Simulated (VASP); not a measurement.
Method: PBE GGA with D3 dispersion (Becke-Johnson damping), VASP's PBE PAW potentials (set 64) (plane waves; VASP).

Input for VASP

**KPOINTS**
```
Automatic mesh
0
Gamma
5 5 1
0 0 0
```

POSCAR:
```
MoTe2 on Ti
1.0
  6.0968190000   0.0000000000   0.0000000000
 -3.0484090000   5.2800000000   0.0000000000
  0.0000000000   0.0000000000  28.5216800000
Ti Te Mo
16 6 3
direct
  0.3297176068   0.1578953966   0.2842812523
  0.2993224329   0.1414536029   0.4351308377
  0.1666670000   0.3333330000   0.3551016271
  0.1666670000   0.3333330000   0.5096031946
  0.3421046034   0.6718232102   0.2842812523
  0.3585463971   0.6578698301   0.4351308377
  0.1692190382   0.8207318099   0.3564278588
  0.1593044893   0.8019214375   0.5064119435
  0.8281767898   0.1702823932   0.2842812523
  0.8421301699   0.2006775671   0.4351308377
  0.6515137717   0.3307809618   0.3564278588
  0.6426179482   0.3406955107   0.5064119435
  0.8333330000   0.6666670000   0.2856381986
  0.8333330000   0.6666670000   0.4334389781
  0.6792681901   0.8484862283   0.3564278588
  0.6980785625   0.8573820518   0.5064119435
  0.4970541408   0.6630617490   0.7205741200
  0.4935249391   0.6599495208   0.5923460625
  0.8369382510   0.3339923918   0.7205741200
  0.8400504792   0.3335754183   0.5923460625
  0.1660076082   0.0029458592   0.7205741200
  0.1664245817   0.0064750609   0.5923460625
  0.5054014309   0.3320703620   0.6573939259
  0.8266689312   0.9945985691   0.6573939259
  0.1679296380   0.6733310688   0.6573939259
```

**INCAR**
```
EDIFFG  =  -0.03
NSW  =  120
IBRION  =  2   ! conjugate gradients
NELMIN  =  4
GGA  =  PE   ! PBE
NELM  =  100   ! most electronic steps
SYSTEM  =  MoTe2 on Ti
ISIF  =  2   ! forces and stress, cell fixed
IDIPOL  =  3
LMAXMIX  =  4
ENCUT  =  350
EDIFF  =  1E-5
DIPOL  =  0.5 0.5 0.5
LDIPOL  =  T
SIGMA  =  0.1   ! width (eV)
LWAVE  =  T
PREC  =  Normal
ISMEAR  =  1   ! Methfessel-Paxton
LREAL  =  Auto
ALGO  =  Normal
LCHARG  =  F
IVDW  =  12   ! D3, Becke-Johnson
SYMPREC  =  1E-4
LASPH  =  T
```

POTCAR, in this order: Ti Te Mo (PBE.64 set). Program: vasp_std.

Output of the run:

File OSZICAR:
```
...
DAV:  22    -0.172655757917E+03   -0.35684E-01   -0.50777E-01  1016   0.209E+00    0.610E+00
DAV:  23    -0.172438054441E+03    0.21770E+00   -0.86540E-01   904   0.295E+00    0.400E+00
DAV:  24    -0.172339620121E+03    0.98434E-01   -0.10596E+00  1096   0.239E+00    0.365E+00
DAV:  25    -0.172290301610E+03    0.49319E-01   -0.40449E-01  1040   0.162E+00    0.292E+00
DAV:  26    -0.172267779449E+03    0.22522E-01   -0.24545E-01  1120   0.117E+00    0.212E+00
DAV:  27    -0.172305828746E+03   -0.38049E-01   -0.78388E-01  1048   0.240E+00    0.267E+00
DAV:  28    -0.172287213827E+03    0.18615E-01   -0.49019E-02  1040   0.639E-01    0.235E+00
DAV:  29    -0.172241302747E+03    0.45911E-01   -0.17294E-01  1120   0.113E+00    0.123E+00
DAV:  30    -0.172243845524E+03   -0.25428E-02   -0.19327E-02   968   0.455E-01    0.109E+00
DAV:  31    -0.172233853635E+03    0.99919E-02   -0.24326E-02  1104   0.492E-01    0.697E-01
DAV:  32    -0.172231876038E+03    0.19776E-02   -0.57419E-03  1168   0.214E-01    0.461E-01
DAV:  33    -0.172231207198E+03    0.66884E-03   -0.14684E-03  1032   0.130E-01    0.310E-01
DAV:  34    -0.172230822512E+03    0.38469E-03   -0.38665E-03  1064   0.164E-01    0.225E-01
DAV:  35    -0.172230964453E+03   -0.14194E-03   -0.13717E-03  1128   0.123E-01    0.200E-01
DAV:  36    -0.172230882890E+03    0.81563E-04   -0.46734E-04  1000   0.653E-02    0.141E-01
DAV:  37    -0.172230915540E+03   -0.32649E-04   -0.13673E-04   992   0.425E-02    0.117E-01
DAV:  38    -0.172230922648E+03   -0.71087E-05   -0.12230E-04   952   0.316E-02    0.939E-02
DAV:  39    -0.172230920989E+03    0.16593E-05   -0.25528E-05   664   0.127E-02
   1 F= -.18491604E+03 E0= -.18491800E+03  d E =-.184916E+03
       N       E                     dE             d eps       ncg     rms          rms(c)
DAV:   1    -0.172231300671E+03   -0.37802E-03   -0.85697E-02   752   0.871E-01    0.179E-01
DAV:   2    -0.172233587870E+03   -0.22872E-02   -0.18354E-02  1040   0.360E-01    0.340E-01
DAV:   3    -0.172234555157E+03   -0.96729E-03   -0.49992E-02  1096   0.509E-01    0.370E-01
DAV:   4    -0.172233616625E+03    0.93853E-03   -0.51269E-02  1248   0.552E-01    0.284E-01
DAV:   5    -0.172231467262E+03    0.21494E-02   -0.15794E-02  1184   0.314E-01    0.711E-02
DAV:   6    -0.172231562211E+03   -0.94949E-04   -0.15765E-03  1176   0.102E-01    0.836E-02
DAV:   7    -0.172231489353E+03    0.72859E-04   -0.50067E-04  1048   0.689E-02    0.507E-02
DAV:   8    -0.172231494473E+03   -0.51198E-05   -0.60919E-04  1040   0.637E-02    0.582E-02
DAV:   9    -0.172231459859E+03    0.34613E-04   -0.37514E-04   976   0.533E-02    0.203E-02
DAV:  10    -0.172231456011E+03    0.38483E-05   -0.66204E-05   712   0.222E-02
   2 F= -.18491752E+03 E0= -.18491950E+03  d E =-.148977E-02
       N       E                     dE             d eps       ncg     rms          rms(c)
DAV:   1    -0.172230880608E+03    0.57925E-03   -0.81889E-02   720   0.852E-01    0.156E-01
DAV:   2    -0.172233814718E+03   -0.29341E-02   -0.20665E-02  1144   0.385E-01    0.332E-01
DAV:   3    -0.172233167510E+03    0.64721E-03   -0.53729E-02  1232   0.556E-01    0.308E-01
DAV:   4    -0.172231929448E+03    0.12381E-02   -0.24159E-02  1080   0.369E-01    0.221E-01
DAV:   5    -0.172231151322E+03    0.77813E-03   -0.72625E-03  1016   0.228E-01    0.833E-02
DAV:   6    -0.172231018887E+03    0.13244E-03   -0.82577E-04  1016   0.949E-02    0.449E-02
DAV:   7    -0.172231062771E+03   -0.43884E-04   -0.63425E-04  1072   0.639E-02    0.608E-02
DAV:   8    -0.172231014495E+03    0.48276E-04   -0.47785E-04   968   0.609E-02    0.208E-02
DAV:   9    -0.172231022251E+03   -0.77561E-05   -0.11930E-04   936   0.319E-02    0.207E-02
DAV:  10    -0.172231019828E+03    0.24236E-05   -0.82547E-05   864   0.315E-02
   3 F= -.18491802E+03 E0= -.18491997E+03  d E =-.198482E-02
       N       E                     dE             d eps       ncg     rms          rms(c)
DAV:   1    -0.172231299709E+03   -0.27746E-03   -0.12854E-01   720   0.107E+00    0.110E-01
DAV:   2    -0.172231858011E+03   -0.55830E-03   -0.58400E-03  1104   0.234E-01    0.168E-01
DAV:   3    -0.172231654851E+03    0.20316E-03   -0.82346E-03  1088   0.256E-01    0.126E-01
DAV:   4    -0.172233085683E+03   -0.14308E-02   -0.15755E-02  1248   0.298E-01    0.261E-01
DAV:   5    -0.172231468873E+03    0.16168E-02   -0.13782E-02  1224   0.277E-01    0.873E-02
DAV:   6    -0.172231345737E+03    0.12314E-03   -0.11895E-03  1048   0.838E-02    0.336E-02
DAV:   7    -0.172231386105E+03   -0.40368E-04   -0.59947E-04  1144   0.694E-02    0.537E-02
DAV:   8    -0.172231327897E+03    0.58208E-04   -0.39230E-04  1080   0.606E-02    0.179E-02
DAV:   9    -0.172231328107E+03   -0.20955E-06   -0.71477E-05   904   0.221E-02
   4 F= -.18491911E+03 E0= -.18492104E+03  d E =-.109222E-02
       N       E                     dE             d eps       ncg     rms          rms(c)
DAV:   1    -0.172230867944E+03    0.45995E-03   -0.13176E-01   720   0.109E+00    0.111E-01
DAV:   2    -0.172231438160E+03   -0.57022E-03   -0.60086E-03  1104   0.231E-01    0.168E-01
DAV:   3    -0.172231506600E+03   -0.68440E-04   -0.10961E-02  1136   0.279E-01    0.163E-01
DAV:   4    -0.172232737121E+03   -0.12305E-02   -0.21812E-02  1248   0.348E-01    0.277E-01
DAV:   5    -0.172230996329E+03    0.17408E-02   -0.13097E-02  1216   0.263E-01    0.775E-02
DAV:   6    -0.172230912015E+03    0.84314E-04   -0.99138E-04  1056   0.783E-02    0.352E-02
DAV:   7    -0.172230955985E+03   -0.43971E-04   -0.65311E-04  1136   0.716E-02    0.555E-02
DAV:   8    -0.172230888899E+03    0.67086E-04   -0.41094E-04  1088   0.623E-02    0.160E-02
DAV:   9    -0.172230891069E+03   -0.21703E-05   -0.91625E-05   960   0.247E-02
   5 F= -.18491947E+03 E0= -.18492135E+03  d E =-.144810E-02
       N       E                     dE             d eps       ncg     rms          rms(c)
DAV:   1    -0.172230895750E+03   -0.68511E-05   -0.98424E-02   720   0.877E-01    0.950E-02
DAV:   2    -0.172232610630E+03   -0.17149E-02   -0.14164E-02  1080   0.306E-01    0.274E-01
DAV:   3    -0.172231468775E+03    0.11419E-02   -0.21771E-02  1216   0.365E-01    0.159E-01
DAV:   4    -0.172231040981E+03    0.42779E-03   -0.72248E-03  1080   0.211E-01    0.955E-02
DAV:   5    -0.172231000841E+03    0.40140E-04   -0.20904E-03  1008   0.123E-01    0.809E-02
DAV:   6    -0.172230886484E+03    0.11436E-03   -0.15030E-03  1104   0.111E-01    0.473E-02
DAV:   7    -0.172230919902E+03   -0.33418E-04   -0.66945E-04  1080   0.677E-02    0.561E-02
DAV:   8    -0.172230850345E+03    0.69557E-04   -0.44245E-04  1064   0.636E-02    0.156E-02
DAV:   9    -0.172230855876E+03   -0.55310E-05   -0.12636E-04   992   0.288E-02    0.198E-02
DAV:  10    -0.172230849420E+03    0.64560E-05   -0.57386E-05   760   0.248E-02
   6 F= -.18492044E+03 E0= -.18492229E+03  d E =-.969677E-03
       N       E                     dE             d eps       ncg     rms          rms(c)
DAV:   1    -0.172229826956E+03    0.10289E-02   -0.27988E-01   720   0.148E+00    0.158E-01
DAV:   2    -0.172234536501E+03   -0.47095E-02   -0.38990E-02  1080   0.505E-01    0.453E-01
DAV:   3    -0.172231402357E+03    0.31341E-02   -0.59937E-02  1216   0.608E-01    0.264E-01
DAV:   4    -0.172230232138E+03    0.11702E-02   -0.19843E-02  1080   0.349E-01    0.157E-01
DAV:   5    -0.172230109829E+03    0.12231E-03   -0.55387E-03  1040   0.201E-01    0.132E-01
DAV:   6    -0.172229822353E+03    0.28748E-03   -0.40089E-03  1088   0.180E-01    0.790E-02
DAV:   7    -0.172229905463E+03   -0.83109E-04   -0.18975E-03  1064   0.113E-01    0.945E-02
DAV:   8    -0.172229718390E+03    0.18707E-03   -0.12187E-03  1064   0.104E-01    0.255E-02
DAV:   9    -0.172229735258E+03   -0.16868E-04   -0.36300E-04  1120   0.484E-02    0.334E-02
DAV:  10    -0.172229716312E+03    0.18946E-04   -0.17562E-04   976   0.420E-02    0.965E-03
DAV:  11    -0.172229716013E+03    0.29867E-06   -0.17308E-05   560   0.136E-02
   7 F= -.18492101E+03 E0= -.18492279E+03  d E =-.154357E-02
```

### OUTCAR
```
------------------------ aborting loop because EDIFF is reached ----------------------------------------
 Edisp (eV)  -12.69130
  FORCE on cell =-STRESS in cart. coord.  units (eV):
  Direction    XX          YY          ZZ          XY          YZ          ZX
  --------------------------------------------------------------------------------------
  Total     -20.90608   -20.90608    -1.10060    -0.00000     0.00000     0.00000
  in kB     -36.48135   -36.48134    -1.92056    -0.00000     0.00000     0.00000
  external pressure =      -24.96 kB  Pullay stress =        0.00 kB
  volume of cell :      918.15
      direct lattice vectors                 reciprocal lattice vectors
     6.096819000  0.000000000  0.000000000     0.164019959  0.094696954  0.000000000
    -3.048409000  5.280000000  0.000000000     0.000000000  0.189393939  0.000000000
     0.000000000  0.000000000 28.521680000     0.000000000  0.000000000  0.035061048
 POSITION                                       TOTAL-FORCE (eV/Angst)
 -----------------------------------------------------------------------------------
      1.51893      0.81746      8.11213        -0.008398      0.005394      0.006895
      1.40033      0.73430     12.40927        -0.004414      0.007709     -0.005027
      0.00000      1.76000     10.13085         0.000000     -0.000000      0.009139
      0.00000      1.76000     14.52161         0.000000     -0.000000     -0.008593
      0.05680      3.54671      8.11213        -0.000472     -0.009970      0.006895
      0.18811      3.48558     12.40927        -0.004469     -0.007677     -0.005027
     -1.47013      4.31650     10.16914         0.009399     -0.005840      0.011568
     -1.45898      4.23643     14.44999         0.004056     -0.023824     -0.009419
      4.52108      0.91584      8.11213         0.008871      0.004576      0.006895
      4.50836      1.06013     12.40927         0.008883     -0.000031     -0.005027
      2.94907      1.75492     10.16914        -0.009757     -0.005220      0.011568
      2.87415      1.78530     14.44999        -0.022661      0.008399     -0.009419
      3.04841      3.52000      8.14124         0.000000     -0.000000     -0.013700
      3.04841      3.52000     12.37665         0.000000     -0.000000      0.007950
      1.56948      4.48858     10.16914         0.000358      0.011060      0.011568
      1.63325      4.53827     14.44999         0.018604      0.015425     -0.009419
      1.00994      3.50360     20.54651         0.004662     -0.006181     -0.022376
      0.99232      3.47930     16.89132         0.010799     -0.000792      0.019449
      4.08185      1.76283     20.54651         0.003021      0.007128     -0.022376
      4.11170      1.75972     16.89132        -0.004713      0.009748      0.019449
      1.00504      0.01357     20.54651        -0.007684     -0.000947     -0.022376
      0.99280      0.04098     16.89132        -0.006086     -0.008956      0.019449
      2.06994      1.75425     18.74739         0.005523      0.005756      0.000644
      2.00847      5.25025     18.74739         0.002224     -0.007661      0.000644
     -1.02999      3.55549     18.74739        -0.007747      0.001905      0.000644
 -----------------------------------------------------------------------------------
    total drift:                                0.000025      0.000004      0.100524
  FREE ENERGIE OF THE ION-ELECTRON SYSTEM (eV)
  ---------------------------------------------------
  free  energy   TOTEN  =      -184.9210116841 eV

  energy  without entropy=     -184.9263461138  energy(sigma->0) =     -184.92278983

 reached required accuracy - stopping structural energy minimisation
```
(Selected blocks of OUTCAR.)

CONTCAR:
```
MoTe2 on Ti
   1.00000000000000
     6.0968190000000000    0.0000000000000000    0.0000000000000000
    -3.0484089999999999    5.2800000000000002    0.0000000000000000
     0.0000000000000000    0.0000000000000000   28.5216799999999999
  Ti              Te              Mo
    16     6     3
Direct
     0.3265459386147286    0.1548213696925569    0.2844197538623777
     0.2992186985886608    0.1390717658143162    0.4350819054730495
     0.1666669999999968    0.3333330000000032    0.3551981927492810
     0.1666669999999968    0.3333330000000032    0.5091427711618771
     0.3451786303074432    0.6717255689221693    0.2844197538623777
     0.3609282341856838    0.6601479328743439    0.4350819054730495
     0.1676292992145414    0.8175192593846642    0.3565405365955254
     0.1618758004584459    0.8023546546295999    0.5066318050822626
     0.8282744310778307    0.1734540613852715    0.2844197538623777
     0.8398520671256561    0.2007813014113392    0.4350819054730495
     0.6498909601701202    0.3323707007854586    0.3565405365955254
     0.6404798541711513    0.3381241995415541    0.5066318050822626
     0.8333330000000032    0.6666669999999968    0.2854403595887423
     0.8333330000000032    0.6666669999999968    0.4339381492088361
     0.6824807406153358    0.8501090398298798    0.3565405365955254
     0.6976453453704001    0.8595201458288487    0.5066318050822626
     0.4974300682773573    0.6635612223080222    0.7203821662896197
     0.4922392225234036    0.6589584662131097    0.5922273668237793
     0.8364387776919778    0.3338688459693350    0.7203821662896197
     0.8410415337868903    0.3332807563102941    0.5922273668237793
     0.1661311540306649    0.0025699317226428    0.7203821662896197
     0.1667192436897059    0.0077607774765964    0.5922273668237793
     0.5056336911023036    0.3322452040285107    0.6573033084704681
     0.8266115130262016    0.9943663088976964    0.6573033084704681
     0.1677547959714893    0.6733884869737984    0.6573033084704681
```

The cell is a stack of two materials on one in-plane lattice: a 2H-MoTe2 monolayer on four layers of hcp Ti. The Ti is stretched in plane to fit the MoTe2, and the cell is held fixed, so the in-plane stress stays large after the atoms have relaxed. The energy includes this strain.
